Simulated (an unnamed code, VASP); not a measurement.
## Zn2Re (Zn-Re-Zn stack, (111) layers) in two plane-wave programs

Wanted: the spread between two codes on one cell, functional and k mesh. The cell is taken from a series of runs on this material, whose earlier steps may have relaxed, scaled, displaced or heated it; both programs get it as it stands.

Program: the unnamed code. Level of theory: plane waves, with VASP 6.6.1 beside it; PBE. Results are calculated unless marked as measured.

### 1. The starting structure

The cell holds 3 atoms: 2 Zn and 1 Re. Cell: a = 2.676 Å, b = 2.676 Å, c = 32.781 Å, α = 90.0°, β = 90.0°, γ = 120.0°. It derives from Zn2Re. Vacuum lies along c.

As a file:

```cif
data_structure
_symmetry_space_group_name_H-M 'P 1'
_symmetry_Int_Tables_number 1
_cell_length_a 2.6762
_cell_length_b 2.6762
_cell_length_c 32.7809
_cell_angle_alpha 90.000
_cell_angle_beta 90.000
_cell_angle_gamma 120.000
_cell_volume 203.32
loop_
_atom_site_label
_atom_site_type_symbol
_atom_site_fract_x
_atom_site_fract_y
_atom_site_fract_z
_atom_site_occupancy
Zn1 Zn 0.00000 0.00000 0.16534 1
Zn2 Zn 0.66667 0.33333 0.30720 1
Re3 Re 0.33333 0.66667 0.23627 1
```

### 2. The unnamed code: zone-centre phonons, PBE

The unnamed code runs on its PAW soft_1 files.

Second derivatives magnify differences that forces hide, and they need a tight electronic threshold.

Input file input.yaml:

```yaml
crystal:
  lattice:
    - [2.6761914033, -2.8095e-06, 0.0]
    - [-1.3380932686, 2.3176511454, 0.0]
    - [0.0, 0.0, 32.7808944788]
  atoms:
    - { symbol: Zn, position: [0.0, 0.0, 0.1653401574] }
    - { symbol: Re, position: [0.3333333333, 0.6666666667, 0.2362725338] }
    - { symbol: Zn, position: [0.6666666667, 0.3333333333, 0.3072049103] }
  periodic: [true, true, false]
kpoints:
  mp_grid: { grid: [8, 8, 1] }
hamiltonian:
  xc: pbe
  pseudopotentials: { kind: paw, paw: { folder: soft_1 } }
scf:
  occupations: { method: methfessel_paxton, width: 0.2 }
output:
  eigenvalues: true
phonons:
  method: dfpt
  qmesh: [2, 2, 1]
  temperatures: { t_max: 1000, t_step: 50 }
  qpath:
    path:
      - [0.0, 0.0, 0.0]
      - [0.5, 0.0, 0.0]
      - [0.33333333, 0.33333333, 0.0]
      - [0.0, 0.0, 0.0]
    npoints: 10
```

The run is started by

```
dft run input.yaml --threads 4 --pin off --max-ram 12288MiB --backend cpu --events-out ev --progress --plain --runs-dir out
```

Numbers of over 12 decimals in the logs are rounded to 6 here.

Log:

```text
Warning: crystal.symmetry: narrowed to the stabiliser of the run's FFT grids — unitary ops 12 → 6. A phonons.method: dfpt run fills in the rows of the dynamical matrix that it does not solve by its symmetry operations, which is exact only for operations that map its FFT grids onto themselves: filled in by any other, the frequencies could depend on the order in which like atoms are typed, or, by more than the grids' own error, on where the crystal sits among the grids' points. Excluded: 6 operations. The run can therefore solve more perturbations, solve them on more k-points, or both, and cost more. [rest of the remark cut]
Engine: dft, aarch64-unknown-linux-gnu
Pseudopotentials: kind: paw
Pseudopotential: Zn, paw, valence charge 12, recommended cutoff 420 eV (normal), soft_1/Zn.paw
Pseudopotential: Re, paw, valence charge 15, recommended cutoff 420 eV (normal), soft_1/Re.paw
Functional definition: PBE
  parameter kappa = 0.804
  parameter beta = 0.066725
  exchange = pbe_x(kappa = kappa, mu = beta*pi^2/3)
  correlation = pbe_c(beta = beta)
Crystal: 3 atoms, lattice volume = 203.323 Å³
Basis set: ecut = 420 eV, 4027 PW (Γ), exchange–correlation on 36×36×450 points (8 copies of the dense FFT grid, shifted against one another)
Bands: 24, of which v1, the nominal top of the filled ones, is band 20 counted from 1 (19 counted from 0)
Symmetry: 12 space group operations
k-points: 10 of 64 (irreducible under 6 space group operations, time reversal used)
Non-local potential: Zn, projectors of the file, l = 0: 2, l = 1: 2, l = 2: 3, l = 3: 1
Non-local potential: Re, projectors of the file, l = 0: 3, l = 1: 2, l = 2: 2, l = 3: 1
PAW form: soft (Blöchl's): semilocal exchange-correlation on the pseudo side does not see the compensation charge
PAW one-centre angular grid: Zn, 590 points (default); XC on 64 Gauss nodes
PAW one-centre angular grid: Re, 590 points (default); XC on 64 Gauss nodes
Initial density: superposition of atomic densities (neutral atoms: chi_scale 0, normalization atom)
Initial wavefunctions: pseudopotential atomic-orbital guess
Functional: x = pbe(κ = 0.804, μ = 0.219515), c = pbe(β = 0.066725)
SCF iter   1: F=—  HF=-17507.891679 eV  |F-HF|=—  |Δ(HF+E_count)|=         —  Δρ=3.90e-2  dr2=1.63e1  ethr=3.10e-3  ⟨swp⟩=16.7  Hψ=2468  notcnv=0
preconditioner: auto → LDOS  [metal: Δε(μ)=0.100 eV  Ē_g=7.797 eV  σ=0.200 eV  W_gap=0.41  n_scr=20 (ndim 8)  ℏωp=14.5 eV  f_vac=0.735  D(μ)=2.44/eV (n_scr^D=14)  β→1.0]
SCF iter   2: F=—  HF=-17506.847263 eV  |F-HF|=—  |Δ(HF+E_count)|=    1.04e0  S|Δr|=    0.00e0  Δρ=3.33e-2  dr2=2.45e0  ethr=3.10e-3  ⟨swp⟩=4.6  Hψ=787  notcnv=0  defer=1
SCF iter   3: F=—  HF=-17506.493719 eV  |F-HF|=—  |Δ(HF+E_count)|=   3.54e-1  S|Δr|=    0.00e0  Δρ=1.88e-2  dr2=3.64e-1  ethr=3.10e-3  ⟨swp⟩=3.4  Hψ=691  notcnv=0
SCF iter   4: F=—  HF=-17506.327783 eV  |F-HF|=—  |Δ(HF+E_count)|=   1.66e-1  S|Δr|=    0.00e0  Δρ=2.93e-3  dr2=1.14e-2  ethr=9.34e-4  ⟨swp⟩=3.2  Hψ=604  notcnv=0  defer=1
SCF iter   5: F=—  HF=-17506.329798 eV  |F-HF|=—  |Δ(HF+E_count)|=   2.02e-3  S|Δr|=    0.00e0  Δρ=1.15e-3  dr2=3.97e-3  ethr=2.92e-5  ⟨swp⟩=4.0  Hψ=725  notcnv=0  defer=1
SCF iter   6: F=—  HF=-17506.328982 eV  |F-HF|=—  |Δ(HF+E_count)|=   8.16e-4  S|Δr|=    0.00e0  Δρ=2.78e-4  dr2=2.97e-4  ethr=1.02e-5  ⟨swp⟩=3.3  Hψ=480  notcnv=0  defer=1
SCF iter   7: F=—  HF=-17506.328967 eV  |F-HF|=—  |Δ(HF+E_count)|=   1.53e-5  S|Δr|=    0.00e0  Δρ=8.59e-5  dr2=2.33e-5  ethr=7.62e-7  ⟨swp⟩=3.3  Hψ=551  notcnv=0  defer=1
SCF iter   8: F=—  HF=-17506.328973 eV  |F-HF|=—  |Δ(HF+E_count)|=   5.96e-6  S|Δr|=    0.00e0  Δρ=1.33e-5  dr2=2.27e-7  ethr=5.97e-8  ⟨swp⟩=4.0  Hψ=625  notcnv=0  defer=1
SCF iter   9: F=—  HF=-17506.328951 eV  |F-HF|=—  |Δ(HF+E_count)|=   2.16e-5  S|Δr|=    0.00e0  Δρ=1.90e-6  dr2=5.46e-9  ethr=5.83e-10  ⟨swp⟩=3.5  Hψ=602  notcnv=0  defer=1
SCF iter  10: F=—  HF=-17506.328951 eV  |F-HF|=—  |Δ(HF+E_count)|=   1.34e-8  S|Δr|=    0.00e0  Δρ=4.40e-7  dr2=2.46e-10  ethr=1.40e-11  ⟨swp⟩=4.0  Hψ=633  notcnv=0  defer=1
SCF iter  11: F=-17506.328951 eV  HF=-17506.328951 eV  |F-HF|=3.27e-11  |Δ(HF+E_count)|=   1.16e-9  S|Δr|=    0.00e0  Δρ=4.46e-8  dr2=3.34e-12  ethr=1.00e-12  ⟨swp⟩=15.1  Hψ=2742  notcnv=0
SCF 1 converged in 11 iterations: F = -17506.328951 eV  dr2 = 3.34e-12
  greatest PAW one-centre occupation: 1.000 electrons in one spin orbital (limit 2), on the Re atom at site 1 (counted from 0), in its partial waves of l = 0
phonons: the bands overlap, so this run is a metal and interpolates without the dipole-dipole term. If the crystal is really an insulator or semiconductor, its LO-TO splitting is missing
NSCF: frozen V_eff on 10 k-points
WARN: eigensolver did not converge (k=0): 1 band(s) unlocked after 2 eigensolves, warm-restarted (20 sweeps on the last) at ethr=1.34e-12 eV (storage-precision floor; scheduled 1.00e-12 eV) (lowest unlocked band 23, counted from 0; max residual 3.55e-5 eV among the unlocked bands, 3.55e-5 eV over every band; other slots of this pass that fall short are told together in one closing line; warning suppressed until the next SCF loop or pass starts)
WARN: eigensolver did not converge in 4 slots of this pass, the one above among them; of largest residual over every band (k=6): 1 band(s) unlocked (lowest unlocked band 23, counted from 0; max residual 8.22e-5 eV among the unlocked bands, 8.22e-5 eV over every band); of lowest unlocked band (k=0): band 23
NSCF: frozen V_eff on 34 k-points
DFPT response loops at q = (0, 0, 0) (fractional): preconditioner auto → none (partly filled bands, converged f_vac=0.734); β = 0.50; Broyden in place of MSR1
NSCF: frozen V_eff on 68 k-points
DFPT response loops at q = (0, -0.5, 0) (fractional): mixed as the last ones told, above
SCF converged after 11 iterations
Stability not checked: this state was not tested for a lower state beside it, because cold or Methfessel-Paxton smearing, or corrected tetrahedra, fill the levels in a way that the test cannot read (fill_not_monotonic; see scf.lower_state_search)
Free energy (F): -17506.328951 eV
Harris-Foulkes:  -17506.328951 eV  (|F-HF|=3.27e-11)
Internal energy: -17506.337789 eV  (E = F + TS)
E sigma→0 (E₀):  -17506.331161 eV
Entropy (-TS):   0.008838 eV (2.946 meV/atom)
Fermi energy:    -4.607113 eV
Step filling:    the computed levels leave a gap of 0.3485 eV = 1.7 smearing widths at the electron count; against every level under it full and every level over it empty, smearing changes F+E_penalty+E_count by +4.880 meV and its σ→0 estimate by +2.671 meV
--- Per-component energies (eV) ---
  E_band       = -770.682671
  E_kinetic    = 815.667750
  E_local      = -138348.003871  (includes V_loc(G=0)·N_el)
  E_nonlocal   = 1714.460655
  E_hartree    = 68211.714854
  E_xc         = -512.425709
  E_vxc        = -390.793525  (∫ρ·V_xc dr)
  E_paw        = -12496.325509  (= ΣΔE_a)
  E_vpaw       = -985.443057  (= ΣTr[D̂ρ^β])
  E_aug_tail   = -0.000470  (compensation charges beyond the density's cutoff)
  E_ewald      = 63108.574511
  E_smearing   = 0.008838  (= −TS)
  E_closure    = 0.000000  (closes the sum)
  Σ components = -17506.328951   (vs F -17506.328951, Δ=0.00e0)
--- Band table (eV; the first three rows and the last of 10) ---
  k-point 0: bands = [... 16 lower, -10.3393, -6.8973, -5.9259, -5.9259, -5.7511, -2.6145, -2.6145, -0.7656]
  k-point 1: bands = [... 16 lower, -9.8863, -6.5103, -6.4065, -5.8333, -5.2990, -2.8253, -2.6768, -0.3839]
  k-point 2: bands = [... 16 lower, -9.0099, -6.6442, -6.3200, -5.2800, -3.5536, -3.2986, -1.9419, 0.7189]
  k-point 9: bands = [... 16 lower, -6.7579, -6.1835, -5.9979, -3.2441, -2.3022, -1.7558, -1.2089, 0.6000]
--- Phonons (Γ-DFPT): 6 representative perturbations + reference (Σ response iterations 29) ---
  ASR residual: 6.190e-5 → 0.000e0 eV/Å²; symmetrization residual: 5.383e-5 eV/Å²
  The last average, over the group as it would stand without the narrowing to the FFT grids, took up to 8.554e-6 eV/Å² of the zone centre's force constants
  ASR residual per site (eV/Å²): 4.25e-5 6.19e-5 5.96e-5
  Γ frequencies (cm⁻¹): 0.00 0.00 0.00 63.34 63.34 73.73 73.73 142.51 166.49
--- Phonons (arbitrary-q DFPT): 2 irreducible q on the 2×2×1 mesh ---
  q = [0.0000, 0.0000, 0.0000] (star 1, of the zone-centre solve; hermiticity 6.87e-6, symmetrization 3.44e-6, taken by the last average 1.09e-6): 0.00 0.00 0.00 63.34 63.34 73.73 73.73 142.51 166.49
  q = [0.0000, -0.5000, 0.0000] (star 3, 9 solved perturbations in 267 linear systems a pass and spin channel, the states on 34 of 64 k-point pairs; hermiticity 8.73e-7, symmetrization 4.36e-7, taken by the last average 9.70e-8): 41.51 112.21 118.63 119.11 131.96 133.11 195.84 203.50 228.00
  sum rule: each row above includes the acoustic sum rule's correction from the zone centre's row sums; it moved no ω² by more than (0.50 cm⁻¹)²
  mesh force constants: q→R imaginary residual 1.03e-17; ASR residual 6.190e-5 → 0.000e0 eV/Å²; symmetrization residual 7.105e-15 eV/Å²
  interpolated dispersion: 31 rows × 9 modes
  density of states and harmonic sums: on the 26×26×1 q-mesh, interpolated from the force constants of a 2×2×1 supercell (no non-analytic term)
  largest difference from the sums on the solved wave vectors: F 1.20e-1 eV, S 1.85e-4 and C_V 6.42e-5 eV/K
  zero-point energy: 0.073038 eV/cell   skipped modes (ω ≤ 0): 3   left out of the sums: 4.93e-4 of the cell's modes: C_V's classical limit lies that fraction below 3 k_B per atom; for a crystal, a wire or a layer, F and S can be off by more, and a phonons.interpolated_qmesh denser along its periods is the remedy for the sampling
```

Elapsed: 71 s, on 4 threads of Arm Neoverse V2, shared host; peak memory 0.93 GiB.

[end of part 1 of 2]

[Lines on the potential files, build, host, timing and source positions are cut from VASP's logs without a mark.]

[Logs are printed without paths, hosts, clocks, repeated set-up lines and the standing remarks that a program may print on its own settings, such as how far it seeks lower states.]

[Hosts, paths, dates, database ids (printed as entryN), source tags and the programs' standing remarks are cut or masked in the printed files.]

[VASP runs that did not converge can be left out without a line of their own.]
